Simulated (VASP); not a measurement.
Input:

```yaml
crystal:
  lattice:
    - [1.90724, -3.14069, 0.00000]
    - [1.90724, 3.14069, 0.00000]
    - [0.00000, 0.00000, 5.75739]
  atoms:
    - { symbol: Mn, position: [0.00000, 0.00000, 0.50000], spin: 3.6 }
    - { symbol: Mn, position: [0.00000, 0.00000, 0.00000], spin: 3.6 }
    - { symbol: As, position: [0.33333, 0.66667, 0.25000] }
    - { symbol: As, position: [0.69326, 0.35993, 0.75000] }
```

Level of theory: PBE GGA, VASP's PBE PAW potentials (set 64) (plane waves; VASP 6.6.1). Run with LREAL = Auto, 400 eV cut-off, 9×9×5 Γ-centred mesh, first-order Methfessel-Paxton smearing of 0.10 eV, potentials Mn_pv As.

The moments were started parallel, and other spin orders were not tried in this run.

Task: Which forces act on the atoms, in eV/Å?

Result: 
| atom | Fx | Fy | Fz |
|---|---|---|---|
| Mn1 | 0.248 | 0.029 | -0.037 |
| Mn2 | 0.248 | 0.029 | 0.037 |
| As3 | 0.054 | -0.214 | 0.000 |
| As4 | -0.551 | 0.157 | 0.000 |

Task: Give the stress tensor in GPa (positive for a compressed cell).

Result: 
```
-5.63   0.79   0.00
 0.79  -1.64   0.00
 0.00   0.00  -6.78
```
The pressure is its mean diagonal, -4.68 GPa.

The compound is MnAs in the NiAs type structure. The cell was not relaxed at this level, atoms are displaced from their ideal sites. The run is one of a series of settings (LREAL = Auto against the base run), some of them coarse on purpose.
